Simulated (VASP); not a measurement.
# Na4BeP2 (R-3m) in VASP: single point with LDA

Aim: the single point of Na4BeP2 with LDA.

Program: VASP 6.6.1. These are calculated values, not measurements. Logs are shortened: lines on timing, memory, paths and dates and some standing lists are left out, and cuts for length are marked.

**1. The cell of the first run**

It takes space group R-3m (No. 166, trigonal). Conventional cell: a = 4.816 Å, b = 4.816 Å, c = 22.923 Å, α = 90.00°, β = 90.00°, γ = 120.00°. Na (site symmetry 3m) has 3 P at 2.87 Å and 3 Be at 3.05 Å and 6 Na at 3.21 to 3.73 Å within 3.8 Å. Within 3.7 Å of Na (site symmetry 3m) lie 4 P at 2.83 to 2.92 Å and 6 Na at 3.21 to 3.39 Å. Within 2.6 Å of Be (site symmetry -3m) lie 2 P at 1.96 Å. Within 2.6 Å of P (site symmetry 3m) lie 1 Be at 1.96 Å.

**2. Single point, LDA**

Contents of INCAR:

```
PREC     = Accurate       # precision mode
ENCUT    = 520            # plane-wave cutoff, eV
EDIFF    = 1E-6           # SCF threshold, eV
ISMEAR   = 0              # smearing method
SIGMA    = 0.01           # smearing width, eV
LREAL    = False          # projectors in reciprocal space
LASPH    = True           # aspherical terms in the spheres
NELM     = 100            # most SCF steps
ALGO     = Normal         # electronic algorithm
ISIF     = 2              # what is computed and relaxed
LWAVE    = False          # write WAVECAR
LCHARG   = False          # write CHGCAR
GGA      = CA             # functional
NBANDS   = 29             # bands
```

Contents of KPOINTS:

```
Automatic mesh
0
Gamma
  6 6 6
```

Contents of POSCAR:

```
Na4BeP2
1.0
    4.8160562290      0.0000000000      0.0000000000
    2.4080281140      4.1708270400      0.0000000000
    2.4080281140      1.3902756800      7.6410965890
Na Be P
4 1 2
Direct
    0.3875430201      0.3875430201      0.8373709397
    0.6124569799      0.6124569799      0.1626290603
    0.2088409483      0.2088409483      0.3734771551
    0.7911590517      0.7911590517      0.6265228449
    0.0000000000      0.0000000000      0.0000000000
    0.0855634838      0.0855634838      0.7433095486
    0.9144365162      0.9144365162      0.2566904514
```

Potentials or basis: VASP PAW LDA potentials, release 64 (Na_pv, Be, P).

On the command line:

```console
cat potpaw_LDA.64/Na_pv/POTCAR potpaw_LDA.64/Be/POTCAR potpaw_LDA.64/P/POTCAR > POTCAR
mpirun -np 1 vasp_std > vasp.out
```

OUTCAR:

```text
PREC = Accurate
   ENCUT = 520
   EDIFF = 1E-6
   ISMEAR = 0
   LREAL = False
   LASPH = True
   NELM = 100
   ISIF = 2
   GGA = CA

 ion  position               nearest neighbor table
   1  0.388  0.388  0.837-   6 2.87   6 2.87   6 2.87
   2  0.612  0.612  0.163-   7 2.87   7 2.87   7 2.87
   3  0.209  0.209  0.373-   6 2.83
   4  0.791  0.791  0.627-   7 2.83
   5  0.000  0.000  0.000-   6 1.96   7 1.96
   6  0.086  0.086  0.743-   5 1.96   3 2.83   1 2.87   1 2.87   1 2.87
   7  0.914  0.914  0.257-   5 1.96   4 2.83   2 2.87   2 2.87   2 2.87

  LATTYP: Found a trigonal (rhomboedric) cell.
 ALAT       =     8.1312866726
 COS(alpha) =     0.8245979937

  Lattice vectors:

 A1 = (  -2.4080281150,   1.3902756800,   7.6410965890)
 A2 = (   0.0000000000,  -2.7805513600,   7.6410965890)
 A3 = (   2.4080281140,   1.3902756800,   7.6410965890)

Analysis of symmetry for initial positions (statically):
=====================================================================
 Subroutine PRICEL returns:
 Original cell was already a primitive cell.

 Routine SETGRP: Setting up the symmetry group for a
 trigonal (rhombohedral) supercell.

 Subroutine GETGRP returns: Found 12 space group operations
 (whereof 12 operations were pure point group operations)
 out of a pool of 12 trial point group operations.

The static configuration has the point symmetry D_3d.

Analysis of symmetry for dynamics (positions and initial velocities):
=====================================================================
 Subroutine PRICEL returns:
 Original cell was already a primitive cell.

 Routine SETGRP: Setting up the symmetry group for a
 trigonal (rhombohedral) supercell.

 Subroutine GETGRP returns: Found 12 space group operations
 (whereof 12 operations were pure point group operations)
 out of a pool of 12 trial point group operations.

The dynamic configuration has the point symmetry D_3d.

 Subroutine INISYM returns: Found 12 space group operations
 (whereof 12 operations are pure point group operations),
 and found     1 'primitive' translations

----------------------------------------------------------------------------------------

                                     Primitive cell

  volume of cell :     153.4862
[... 94 lines left out ...]
   LNONCOLLINEAR =      F non collinear calculations
   LSORBIT =      F    spin-orbit coupling
   LASPH  =      T    aspherical Exc in radial PAW
   ENCUT  =  520.0 eV  38.22 Ry    6.18 a.u.   8.95  8.95 15.12*2*pi/ulx,y,z
   NELM   =    100;   NELMIN=  2; NELMDL= -5     # of ELM steps
   EDIFF  = 0.1E-05   stopping-criterion for ELM
   LREAL  =      F    real-space projection
   EDIFFG = 0.1E-04   stopping-criterion for IOM
   NSW    =      0    number of steps for IOM
   IBRION =     -1    ionic relax: 0-MD 1-quasi-New 2-CG
   NFREE  =      0    steps in history (QN), initial steepest desc. (CG)
   ISIF   =      2    stress and relaxation
   ISYM   =      2    0-nonsym 1-usesym 2-fastsym
   POTIM  = 0.5000    time-step for ionic-motion
   TEBEG  =    0.0;   TEEND  =   0.0 temperature during run
   PSTRESS=    0.0 pullay stress
   NELECT =      40.0000    total number of electrons
   NUPDOWN=      -1.0000    fix difference up-down
   EMIN   =  10.00;   EMAX   =-10.00  energy-range for DOS
   EFERMI =   0.00;   METHOD = LEGACY
   ISMEAR =     0;   SIGMA  =   0.01  broadening in eV -4-tet -1-fermi 0-gaus
   EFERMI_NEDOS =   21; number of points for ismear=-14 and -15
   IALGO  =     38    algorithm
   IMIX   =      4    mixing-type and parameters
     AMIX     =   0.40;   BMIX     =  1.00
     AMIX_MAG =   1.60;   BMIX_MAG =  1.00
  volume/ion in A,a.u.               =      21.93       147.97
  Fermi-wavevector in a.u.,A,eV,Ry     =   1.045695  1.976077 14.877671  1.093478
  Thomas-Fermi vector in A             =   2.180502
   LORBIT       =      0    0 simple, 1 ext, 2 COOP (PROOUT), +10 PAW based schemes
   GGA     = CA    functional components
   LHFCALC =     F    Hartree Fock is set to
   AEXX    =    0.0000 exact exchange contribution
   IVDW    =     0    specifies the selected vdW correction
   LEPSILON=     F    determine dielectric tensor
   LRPA    =     F    only Hartree local field effects (RPA)
 non-spin polarized calculation
 Gauss-broadening in eV      SIGMA  =   0.01
  energy-cutoff  :      520.00
  volume of cell :      153.49
 maximum number of plane-waves:      4160
   NGX = 17   NGY = 17   NGZ = 31

 number of electron      40.0000020 magnetization

 Free energy of the ion-electron system (eV)
  ---------------------------------------------------
  ext. energy  EPLUGINS =         0.00000000
  ---------------------------------------------------
  free energy    TOTEN  =       -24.68526192 eV

  energy without entropy =      -24.68526192  energy(sigma->0) =      -24.68526192

 E-fermi :   1.3954     XC(G=0):  -8.3374

 val. band max:        1.3529325307   @ k =   0.0000   0.0000   0.5000
 cond. band min:       2.3568056304   @ k =   0.0000   0.0000   0.0000
 fundamental gap:      1.0038730996
 Fermi energy:         1.3953754101

 k-point     1 :       0.0000    0.0000    0.0000
  band No.  band energies     occupation
      1     -22.1746      2.00000
      2     -22.1632      2.00000
      3     -22.1127      2.00000
      4     -22.1127      2.00000
      5     -22.1063      2.00000
      6     -22.1063      2.00000
[... 757 lines left out ...]
     28       7.7583      0.00000
     29       8.0205      0.00000

 [... further k-points ...]
[... 5 lines left out ...]
  --------------------------------------------------------------------------------------
  -------------------------------------------------------------------------------------
  Total        0.0363650      0.0363650      0.0018263     -0.0000000     -0.0000000     -0.0000000
  in kB        0.3795987      0.3795987      0.0190635     -0.0000000     -0.0000000     -0.0000000
  external PRESSURE =       0.2594203 kB  Pullay stress =       0.0000000 kB

 VOLUME and BASIS-vectors are now :
 -----------------------------------------------------------------------------
  energy-cutoff  :      520.00
  volume of cell :      153.49
      direct lattice vectors                 reciprocal lattice vectors
     4.816056229  0.000000000  0.000000000     0.207638772 -0.119880301 -0.043623756
     2.408028114  4.170827040  0.000000000     0.000000000  0.239760602 -0.043623756
     2.408028114  1.390275680  7.641096589     0.000000000  0.000000000  0.130871268

 POSITION                                       TOTAL-FORCE (eV/Angst)
 -----------------------------------------------------------------------------------
      4.81606      2.78055      6.39843        -0.000000      0.000000      0.002590
      4.81606      2.78055      1.24266         0.000000     -0.000000     -0.002590
      2.40803      1.39028      2.85378         0.000000     -0.000000     -0.001593
      7.22408      4.17083      4.78732        -0.000000      0.000000      0.001593
      0.00000      0.00000      0.00000         0.000000      0.000000     -0.000000
      2.40803      1.39028      5.67970        -0.000000      0.000000      0.002855
      7.22408      4.17083      1.96140         0.000000     -0.000000     -0.002855
 -----------------------------------------------------------------------------------
    total drift:                               -0.000000     -0.000000     -0.000000

  FREE ENERGIE OF THE ION-ELECTRON SYSTEM (eV)
  ---------------------------------------------------
  free  energy   TOTEN  =       -24.6852619188 eV

  energy  without entropy=      -24.6852619188  energy(sigma->0) =      -24.68526192
```

OSZICAR:

```text
N       E                     dE             d eps       ncg     rms          rms(c)
DAV:   1     0.339542211330E+03    0.33954E+03   -0.20297E+04  1856   0.141E+03
DAV:   2     0.299310535028E+01   -0.33655E+03   -0.32732E+03  1856   0.376E+02
DAV:   3    -0.261822474283E+02   -0.29175E+02   -0.28881E+02  2286   0.119E+02
DAV:   4    -0.271282527487E+02   -0.94601E+00   -0.94376E+00  2166   0.201E+01
DAV:   5    -0.271522178559E+02   -0.23965E-01   -0.23961E-01  2334   0.336E+00    0.654E+00
DAV:   6    -0.249835778291E+02    0.21686E+01   -0.33712E+00  2024   0.680E+00    0.349E+00
DAV:   7    -0.247084383219E+02    0.27514E+00   -0.11792E+00  2440   0.397E+00    0.199E+00
DAV:   8    -0.246871418752E+02    0.21296E-01   -0.11608E-01  2174   0.317E+00    0.639E-01
DAV:   9    -0.246852844476E+02    0.18574E-02   -0.20313E-02  2189   0.962E-01    0.251E-01
DAV:  10    -0.246852383446E+02    0.46103E-04   -0.12959E-03  2202   0.341E-01    0.127E-01
DAV:  11    -0.246852763945E+02   -0.38050E-04   -0.59711E-04  2337   0.160E-01    0.739E-02
DAV:  12    -0.246852624433E+02    0.13951E-04   -0.63251E-05  2239   0.955E-02    0.417E-02
DAV:  13    -0.246852625276E+02   -0.84294E-07   -0.12438E-05  2067   0.184E-02    0.104E-02
DAV:  14    -0.246852619188E+02    0.60882E-06   -0.26794E-06  1852   0.198E-02
   1 F= -.24685262E+02 E0= -.24685262E+02  d E =-.784397E-12
```

Wall time 2 min (1 thread of Intel Xeon Platinum 8375C at 2.90GHz (Ice Lake), shared host); peak memory 0.27 GiB.

Results:

```yaml
Free_energy: -24.6853 eV
Pressure: 0.0 GPa
Band_gap_on_the_k_mesh: 1.00 eV (least direct gap 1.13 eV)
```

Forces in eV/Å, atoms in the order of the input:
```
Na   0.000  0.000  0.003
Na   0.000  0.000 -0.003
Na   0.000  0.000 -0.002
Na   0.000  0.000  0.002
Be   0.000  0.000  0.000
P    0.000  0.000  0.003
P    0.000  0.000 -0.003
```

Levels at points of the mesh, in eV from the valence-band top:
| k point | band 18 | band 19 | band 20 | band 21 | band 22 | band 23 |
| --- | --- | --- | --- | --- | --- | --- |
| (0.00, 0.00, 0.00) | -0.81 | -0.13 | -0.13 | 1.00 | 3.27 | 4.27 |
| (0.50, 0.00, 0.00) | -1.35 | -1.10 | -0.52 | 1.46 | 2.57 | 3.82 |
| (0.50, 0.50, 0.00) | -1.67 | -1.26 | -0.21 | 2.23 | 2.41 | 3.26 |
| (0.00, 0.00, 0.50) | -0.88 | 0.00 | 0.00 | 1.82 | 2.93 | 4.02 |

A k mesh can miss the band edges.
